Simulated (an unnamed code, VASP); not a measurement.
## Cross-check of SnS (puckered SnS, 1 layer) between VASP and the unnamed code

Aim: how closely do two programs agree when they are given the same cell, functional and k mesh? Of the first pair: The structure shown is the start of the unnamed-code relaxation below; VASP solves that cell, so the two are compared at the walk's first step.

Main program and level: unnamed code; plane waves, with VASP 6.6.1 beside it; PBE.

### Step 1. Starting point

The cell holds 4 atoms: 2 Sn and 2 S. Cell: a = 4.300 Å, b = 4.080 Å, c = 17.638 Å, α = 90.0°, β = 90.0°, γ = 90.0°. Vacuum lies along c.

### Step 2. The unnamed code: relaxation, PBE

The unnamed code runs on its default PAW (the set named soft_2) files.

The two programs are compared at the cell with which this relaxation starts, whose forces are those of its first step.

File input.yaml:

```yaml
crystal:
  lattice:
    - [4.3, 0.0, 0.0]
    - [0.0, 4.08, 0.0]
    - [0.0, 0.0, 17.6376]
  atoms:
    - { symbol: Sn, position: [0.06, 0.0, 0.4252279222] }
    - { symbol: S, position: [0.44, 0.5, 0.4308976278] }
    - { symbol: S, position: [0.94, 0.0, 0.5691023722] }
    - { symbol: Sn, position: [0.56, 0.5, 0.5747720778] }
kpoints:
  mp_grid: { grid: [8, 8, 1] }
hamiltonian:
  xc: pbe
scf:
  occupations: { method: fermi_dirac, width: 0.05 }
  convergence: { dr2_threshold: 1.0e-08 }
efield:
  axis: 3
  dipole_correction: true
  ramp_position: 0.97
  ramp_width: 0.04
relax:
  f_tol: 0.01
  cell: { fix: [c, alpha, beta] }
output:
  write_potential: true
  write_density: true
  volumetric_format: npy
```

Launch:

```console
$ dft run input.yaml --threads 2 --pin off --max-ram 4096MiB --backend cpu --events-out ev --progress --plain --runs-dir out
```

Numbers of over 12 decimals in the logs are rounded to 6 here.

The log of the run:

```text
Warning: relax.cell: scf.convergence.dr2_threshold = 1e-8 eV is looser than the 4e-10 eV advised for a relaxation that steers and ends on the stress (1e-10 eV for each atom of the cell: 4). What an SCF threshold leaves in a stress goes as its square root, and in the free energy as the threshold itself, and one threshold admits the most on a small cell: [figures from the program's tests cut] Set scf.convergence.dr2_threshold to 4e-10 eV or tighter. The threshold is an SCF's pass mark: one that does not reach it within its budget of iterations ends unconverged, or closes short of it on a stop that the run arms, and scf.convergence.dr2_threshold's page says what that costs each kind of run
Engine: dft, x86_64-unknown-linux-gnu
Pseudopotentials: kind: paw
Pseudopotential: Sn, paw, valence charge 14, recommended cutoff 420 eV (normal), Sn.paw
Pseudopotential: S, paw, valence charge 6, recommended cutoff 420 eV (normal), S.paw
Functional definition: PBE
  parameter kappa = 0.804
  parameter beta = 0.066725
  exchange = pbe_x(kappa = kappa, mu = beta*pi^2/3)
  correlation = pbe_c(beta = beta)
Crystal: 4 atoms, lattice volume = 309.434 Å³
Basis set: ecut = 420 eV, 6029 PW (Γ), exchange–correlation on 60×60×240 points (8 copies of the dense FFT grid, shifted against one another)
Bands: 24, of which v1, the nominal top of the filled ones, is band 20 counted from 1 (19 counted from 0)
Symmetry: 2 space group operations
k-points: 25 of 64 (time reversal used)
Non-local potential: Sn, projectors of the file, l = 0: 2, l = 1: 2, l = 2: 2, l = 3: 2
Non-local potential: S, projectors of the file, l = 0: 2, l = 1: 2, l = 2: 2
PAW form: soft (Blöchl's): semilocal exchange-correlation on the pseudo side does not see the compensation charge
PAW one-centre angular grid: Sn, 590 points (default); XC on 64 Gauss nodes
PAW one-centre angular grid: S, 110 points (default); XC on 64 Gauss nodes
Initial density: superposition of atomic densities (neutral atoms: chi_scale 0, normalization atom), corrected by the library's trained network
Initial wavefunctions: pseudopotential atomic-orbital guess
Functional: x = pbe(κ = 0.804, μ = 0.219515), c = pbe(β = 0.066725)
SCF iter   1: F=—  HF=-13854.040880 eV  |F-HF|=—  |Δ(HF+E_count)|=         —  Δρ=1.28e-3  dr2=9.15e-3  ethr=1.77e-3  p=-0.000 e·Å  D=-1.48e-4 V/Å  ΔV_dip=0.00 eV  dr2_dipole=1.90e-7  V_vac-E_F(+/−)=4.05/4.05 eV  ⟨swp⟩=7.4  Hψ=3122  notcnv=0
efield: sawtooth ramp at fractional position 0.9700 (set: `efield.ramp_position`, or a place that a band, a saddle search or an elastic batch's reference lends), width 0.0400; the density the first Hamiltonian is built on has a dipole p = -0.000 e·Å; the dipole correction subtracts the counter field D = -1.48e-4 V/Å, which shifts the + side's vacuum level by +0.00 eV against the − side's; the planar-averaged density in the ramp window peaks in size at 1.6e-5 e/Å³
preconditioner: auto → Resta (q_TF=auto, 1.940 Å⁻¹)  ε∞=1.7  [insulator: Δε(μ)=1.508 eV  Ē_g=16.168 eV  σ=0.050 eV  W_gap=1.00  n_scr=38 (ndim 8)  ℏωp=13.4 eV  f_vac=0.623  D(μ)=0.00/eV (n_scr^D=0)  ε∞_Penn≈1.7  vacuum switching on, ρ_ref=1.9e-2 e/Å³]
SCF iter   2: F=—  HF=-13854.039552 eV  |F-HF|=—  |Δ(HF+E_count)|=   1.33e-3  Δρ=6.00e-4  dr2=1.59e-3  ethr=2.29e-5  p=0.000 e·Å  D=2.69e-5 V/Å  ΔV_dip=-0.00 eV  dr2_dipole=2.84e-7  V_vac-E_F(+/−)=4.03/4.03 eV  ⟨swp⟩=2.0  Hψ=1392  notcnv=0
SCF iter   3: F=—  HF=-13854.039520 eV  |F-HF|=—  |Δ(HF+E_count)|=   3.16e-5  Δρ=2.62e-4  dr2=2.55e-4  ethr=3.98e-6  p=-0.000 e·Å  D=-1.40e-4 V/Å  ΔV_dip=0.00 eV  dr2_dipole=8.89e-7  V_vac-E_F(+/−)=4.00/3.99 eV  ⟨swp⟩=3.0  Hψ=1108  notcnv=0
SCF iter   4: F=—  HF=-13854.039675 eV  |F-HF|=—  |Δ(HF+E_count)|=   1.55e-4  Δρ=7.19e-5  dr2=3.52e-5  ethr=6.37e-7  p=0.001 e·Å  D=3.14e-4 V/Å  ΔV_dip=-0.01 eV  dr2_dipole=6.07e-6  V_vac-E_F(+/−)=3.98/3.99 eV  ⟨swp⟩=3.0  Hψ=1108  notcnv=0
SCF iter   5: F=—  HF=-13854.039773 eV  |F-HF|=—  |Δ(HF+E_count)|=   9.77e-5  Δρ=4.69e-5  dr2=4.04e-5  ethr=8.80e-8  p=-0.001 e·Å  D=-4.77e-4 V/Å  ΔV_dip=0.01 eV  dr2_dipole=1.35e-5  V_vac-E_F(+/−)=3.98/3.97 eV  ⟨swp⟩=3.0  Hψ=1134  notcnv=0
SCF iter   6: F=—  HF=-13854.039770 eV  |F-HF|=—  |Δ(HF+E_count)|=   3.17e-6  Δρ=2.11e-5  dr2=3.52e-6  ethr=8.80e-8  p=0.000 e·Å  D=1.20e-4 V/Å  ΔV_dip=-0.00 eV  dr2_dipole=8.45e-7  V_vac-E_F(+/−)=3.98/3.98 eV  ⟨swp⟩=2.0  Hψ=713  notcnv=0
SCF iter   7: F=—  HF=-13854.039788 eV  |F-HF|=—  |Δ(HF+E_count)|=   1.81e-5  Δρ=6.13e-6  dr2=1.28e-7  ethr=8.80e-9  p=0.000 e·Å  D=1.19e-5 V/Å  ΔV_dip=-0.00 eV  dr2_dipole=6.83e-9  V_vac-E_F(+/−)=3.98/3.98 eV  ⟨swp⟩=2.0  Hψ=755  notcnv=0
[...]
SCF iter   7: F=-13854.196702 eV  HF=-13854.196702 eV  |F-HF|=1.08e-9  |Δ(HF+E_count)|=   2.01e-9  Δρ=5.11e-7  dr2=1.51e-9  ethr=2.50e-11  p=-0.000 e·Å  D=-2.70e-6 V/Å  ΔV_dip=0.00 eV  dr2_dipole=4.11e-10  V_vac-E_F(+/−)=3.89/3.89 eV  ⟨swp⟩=7.2  Hψ=3692  notcnv=0
SCF 5 converged in 7 iterations: F = -13854.196702 eV  dr2 = 1.51e-9
relax step   5: F+E_penalty+E_count = -13854.19670152 eV  Δ(F+E_penalty+E_count) = -1.553e-4 eV  max|allowed force component| = 4.547e-3 eV/Å  Δτ_max = 0.0051 Å  P = +0.006 GPa  Ω = 310.977 Å³  energy of the carried Pulay correction = -9.811e-5 eV  fix = [c, alpha, beta]  reactions: c +0.005 GPa; beta -0.000 GPa/rad  (7 SCF iters, accepted)
Initial wavefunctions: pseudopotential atomic-orbital guess (no wavefunctions were taken with the density)
iter 1 solved again at ethr=6.28e-7 eV; its pass at ethr=3.10e-3 eV (dr2=2.51e-4 eV) is discarded
SCF iter   1: F=—  HF=-13854.196738 eV  |F-HF|=—  |Δ(HF+E_count)|=         —  Δρ=4.41e-6  dr2=1.43e-8  ethr=6.28e-7  p=-0.000 e·Å  D=-2.70e-6 V/Å  ΔV_dip=0.00 eV  dr2_dipole=4.35e-10  V_vac-E_F(+/−)=3.89/3.89 eV  ⟨swp⟩=3.8  Hψ=4986  notcnv=0
efield: sawtooth ramp at fractional position 0.9700 (set: `efield.ramp_position`, or a place that a band, a saddle search or an elastic batch's reference lends), width 0.0400; the density the first Hamiltonian is built on has a dipole p = -0.000 e·Å; the dipole correction subtracts the counter field D = -2.70e-6 V/Å, which shifts the + side's vacuum level by +0.00 eV against the − side's; the planar-averaged density in the ramp window peaks in size at 1.4e-7 e/Å³
eigensolver tolerance schedule: the retry pair's looser diagonalisation over-reported the residual by 17577.17 of it (diagonalisation noise at an unbounded share of the residual, at the tolerance the schedule requests for it); recorded, not acted on — ethr = c·dr2/N_el stays at c = 1.0e-1
preconditioner: auto → Resta (q_TF=auto, 1.938 Å⁻¹)  ε∞=1.7  [insulator: Δε(μ)=1.564 eV  Ē_g=15.991 eV  σ=0.050 eV  W_gap=1.00  n_scr=38 (ndim 8)  ℏωp=13.3 eV  f_vac=0.619  D(μ)=0.00/eV (n_scr^D=0)  ε∞_Penn≈1.7  vacuum switching on, ρ_ref=1.9e-2 e/Å³]
SCF iter   2: F=—  HF=-13854.196787 eV  |F-HF|=—  |Δ(HF+E_count)|=   4.86e-5  Δρ=2.20e-6  dr2=7.05e-9  ethr=2.50e-11  p=0.000 e·Å  D=4.25e-6 V/Å  ΔV_dip=-0.00 eV  dr2_dipole=1.06e-9  V_vac-E_F(+/−)=3.89/3.89 eV  ⟨swp⟩=9.7  Hψ=5498  notcnv=0
SCF iter   3: F=-13854.196787 eV  HF=-13854.196787 eV  |F-HF|=2.60e-7  |Δ(HF+E_count)|=   2.68e-7  Δρ=1.34e-6  dr2=4.01e-9  ethr=1.76e-11  p=-0.000 e·Å  D=-4.37e-6 V/Å  ΔV_dip=0.00 eV  dr2_dipole=1.10e-9  V_vac-E_F(+/−)=3.89/3.89 eV  ⟨swp⟩=7.1  Hψ=3774  notcnv=0
SCF 6 converged in 3 iterations: F = -13854.196787 eV  dr2 = 4.01e-9
relax step   6: F+E_penalty+E_count = -13854.19678733 eV  Δ(F+E_penalty+E_count) = -8.580e-5 eV  max|allowed force component| = 4.541e-3 eV/Å  Δτ_max = 0.0000 Å  P = +0.005 GPa  Ω = 310.977 Å³  fix = [c, alpha, beta]  reactions: c +0.004 GPa; beta -0.000 GPa/rad  stress off target by 1.36e-2 GPa on what of the cell is left free  SCF on the basis re-selected at this cell (its energy is not comparable with the rows above)  (3 SCF iters)
basis re-selected at this cell: Δ(F+E_penalty+E_count) = -8.580e-5 eV, ΔP = -0.001 GPa vs the last step (what re-selecting the basis moved, of the pressure what is left beyond the Pulay correction that the steps carried, after the strain that the cell walked since its last selection, with what the two solves' SCF thresholds leave and, on support functions, any second-order correction that the steps lacked; it is no m [...]
WARN: The input density's exchange-correlation potential varies sharply where the density is thin. Do not read a vacuum level from v_tot or v_xc, or from such a field of the output density. On a cell that repeats whose density bears no net charge and no dipole along the vacuum's axis use v_es (v_loc + v_h of the components); under efield.dipole_correction with no amplitude use v_es + v_field, which holds any external [...]
SCF converged after 3 iterations
Free energy (F): -13854.196787 eV
Harris-Foulkes:  -13854.196787 eV  (|F-HF|=2.60e-7)
Internal energy: -13854.196787 eV  (E = F + TS)
E sigma→0 (E₀):  -13854.196787 eV
Entropy (-TS):   -0.000000 eV (-0.000 meV/atom)
Fermi energy:    0.034520 eV
Dipole field:    D = 0.000031 V/Å  (p = 0.000054 e·Å, saw-weighted, corrected)
Work function:   Φ+ = 3.8896 eV   Φ− = 3.8902 eV
Levels:          The Fermi level and band energies are counted from a zero that moves with the ramp; work functions are not
--- Per-component energies (eV) ---
  E_band       = -546.556441
  E_kinetic    = 582.061666
  E_local      = -14707.092318  (includes V_loc(G=0)·N_el)
  E_nonlocal   = -8.471316
  E_hartree    = 7331.814452
  E_xc         = -959.458502
  E_vxc        = -366.135597  (∫ρ·V_xc dr)
  E_paw        = -9467.171852  (= ΣΔE_a)
  E_vpaw       = -710.546808  (= ΣTr[D̂ρ^β])
  E_aug_tail   = 0.000002  (compensation charges beyond the density's cutoff)
  E_efield     = 0.000000  (sawtooth field / dipole correction)
  E_vefield    = -0.000222  (∫n·V_field dr)
  E_ewald      = 3374.121080
  E_smearing   = -0.000000  (= −TS)
  E_closure    = -0.000000  (closes the sum)
  Σ components = -13854.196787   (vs F -13854.196787, Δ=0.00e0)
--- Forces (eV/Å), atoms counted from 1 ---
  atom   1  Sn    -0.00453219    -0.00000000    -0.00195160
  atom   2  S      0.00453454     0.00000000    -0.00083640
  atom   3  S      0.00454280     0.00000000     0.00074919
  atom   4  Sn    -0.00453637    -0.00000000     0.00202752
  max |Σ_I F_I| component: 1.13e-5 eV/Å
--- Stress (GPa, compression-positive) ---
       -0.003116      -0.000000       0.000003
       -0.000000       0.013586       0.000000
        0.000003       0.000000       0.003944
  P = ⅓ Tr σ = 0.0048 GPa (0.048 kbar)
--- Band table (eV; the first three rows and the last of 25) ---
  k-point 0: bands = [... 16 lower, -3.6700, -2.4152, -2.3887, -0.8789, 0.9997, 2.6421, 3.0459, 3.3289]
  k-point 1: bands = [... 16 lower, -3.5382, -2.4246, -2.0694, -0.9615, 1.1244, 2.7742, 2.9253, 3.0688]
  k-point 2: bands = [... 16 lower, -3.2082, -2.3498, -1.5216, -1.2069, 1.4942, 1.6301, 2.5742, 2.8926]
  k-point 24: bands = [... 16 lower, -3.9106, -3.9106, -2.1582, -2.1582, 2.8851, 2.8851, 3.7511, 3.7511]
--- Relaxed structure (5 steps of the walk, 5 accepted, 1 SCFs on fresh bases) ---
  F+E_penalty+E_count = -13854.19678733 eV   max|allowed force component| = 4.541e-3 eV/Å   (the final SCF, on the basis selected at the relaxed cell)
  cell:  # Å, volume = 310.9773 Å³
    - [4.336400, 0.0, 0]
    - [0.0, 4.065930, 0.0]
    - [0, 0.0, 17.6376]
  atoms:
    - { symbol: Sn, position: [0.042460, 0.0, 0.418940] }
    - { symbol: S, position: [0.457539, 0.500000, 0.435540] }
    - { symbol: S, position: [0.957540, 0.0, 0.564460] }
    - { symbol: Sn, position: [0.542460, 0.500000, 0.581060] }
```

Wall time 24 s (2 threads of Intel Xeon 6975P-C (Granite Rapids), shared host); peak memory 0.61 GiB.

### Step 3. VASP: single point, PBE, start cell, pair 1

The same cell, functional, mesh and smearing now go to VASP, with its own data sets.

Lines of VASP's logs that name or quote its potential files are left out.

File INCAR:

```
SYSTEM = SnS
PREC = Accurate
ENCUT = 400
EDIFF = 1E-06
NELM = 120
ISMEAR = -1
SIGMA = 0.05
LREAL = .FALSE.
ALGO = Normal
GGA = PE
NBANDS = 26
LORBIT = 11
LWAVE = .FALSE.
LCHARG = .FALSE.
ISIF = 2
LDIPOL = .TRUE.
IDIPOL = 3
DIPOL = 0.5 0.5 0.5
LVHAR = .TRUE.
LASPH = .TRUE.
GGA_COMPAT = .FALSE.
EFERMI = MIDGAP
NELMDL = -8
```

File POSCAR:

```
SnS
1.0
    4.3000000000      0.0000000000      0.0000000000
    0.0000000000      4.0800000000      0.0000000000
    0.0000000000      0.0000000000     17.6376000000
Sn S
2 2
Direct
    0.0600000000      0.0000000000      0.4252279222
    0.5600000000      0.5000000000      0.5747720778
    0.4400000000      0.5000000000      0.4308976278
    0.9400000000      0.0000000000      0.5691023722
```

File KPOINTS:

```
Automatic mesh
0
Gamma
8 8 1
0 0 0
```

PAW data sets: Sn_d and S (PBE family, release 64).

Launch:

```console
$ mpirun -np 1 vasp_std
```

The log of the run:

```text
[banner, memory and clock lines left out]
running    1 mpi-ranks, on    1 nodes
 distrk:  each k-point on    1 cores,    1 groups
 distr:  one band on    1 cores,    1 groups

 POSCAR found type information on POSCAR SnS
 POSCAR found :  2 types and       4 ions
 LDA part: xc-table for (Slater+PW92), standard interpolation
 POSCAR, INCAR and KPOINTS ok, starting setup
 FFT: planning ... GRIDC
 FFT: planning ... GRID_SOFT
 FFT: planning ... GRID
 WAVECAR not read
 entering main loop
       N       E                     dE             d eps       ncg     rms          rms(c)
DAV:   1     0.294785752764E+03    0.29479E+03   -0.16431E+04  1484   0.115E+03
DAV:   2     0.184548456851E+02   -0.27633E+03   -0.27196E+03  1528   0.292E+02
DAV:   3    -0.167940873535E+02   -0.35249E+02   -0.35086E+02  1636   0.124E+02
DAV:   4    -0.181176923529E+02   -0.13236E+01   -0.13188E+01  1602   0.281E+01
DAV:   5    -0.181659337354E+02   -0.48241E-01   -0.48175E-01  1806   0.503E+00
DAV:   6    -0.181681426273E+02   -0.22089E-02   -0.22081E-02  1906   0.903E-01
DAV:   7    -0.181681865694E+02   -0.43942E-04   -0.43941E-04  1948   0.115E-01
DAV:   8    -0.181681873224E+02   -0.75301E-06   -0.75319E-06  1762   0.171E-02    0.883E+00
DAV:   9    -0.174140235356E+02    0.75416E+00   -0.19992E+00  1748   0.761E+00    0.602E+00
DAV:  10    -0.174079192215E+02    0.61043E-02   -0.58771E-01  1600   0.323E+00    0.188E+00
DAV:  11    -0.173942208016E+02    0.13698E-01   -0.94577E-02  1782   0.183E+00    0.394E-01
DAV:  12    -0.173919291799E+02    0.22916E-02   -0.11924E-02  1664   0.631E-01    0.132E-01
DAV:  13    -0.173914001909E+02    0.52899E-03   -0.89889E-04  1700   0.166E-01    0.667E-02
DAV:  14    -0.173908249316E+02    0.57526E-03   -0.70359E-04  1834   0.996E-02    0.377E-02
DAV:  15    -0.173908211167E+02    0.38149E-05   -0.19212E-04  1772   0.548E-02    0.226E-02
DAV:  16    -0.173907663634E+02    0.54753E-04   -0.17919E-04  1438   0.434E-02    0.200E-02
DAV:  17    -0.173908489488E+02   -0.82585E-04   -0.19576E-05  1310   0.197E-02    0.101E-02
DAV:  18    -0.173909912557E+02   -0.14231E-03   -0.43760E-05  1358   0.239E-02    0.543E-03
DAV:  19    -0.173910443879E+02   -0.53132E-04   -0.82469E-06  1382   0.109E-02    0.406E-03
DAV:  20    -0.173911966633E+02   -0.15228E-03   -0.11559E-05  1260   0.105E-02    0.513E-03
DAV:  21    -0.173912414997E+02   -0.44836E-04   -0.34110E-06  1284   0.584E-03    0.201E-03
DAV:  22    -0.173912622363E+02   -0.20737E-04   -0.15276E-06  1228   0.311E-03    0.604E-04
DAV:  23    -0.173912680440E+02   -0.58078E-05   -0.47484E-07  1176   0.177E-03    0.583E-04
DAV:  24    -0.173912690439E+02   -0.99983E-06   -0.56767E-08  1122   0.790E-04
   1 F= -.17391269E+02 E0= -.17391269E+02  d E =-.295986E-07
```

(Continued in part 2 of 2.)

[Lines on the potential files, build, host, timing and source positions are cut from VASP's logs without a mark.]

[Logs are printed without paths, hosts, clocks, repeated set-up lines and the standing remarks that a program may print on its own settings, such as how far it seeks lower states.]

[Hosts, paths, dates, database ids (printed as entryN), source tags and the programs' standing remarks are cut or masked in the printed files.]

[VASP runs that did not converge can be left out without a line of their own.]
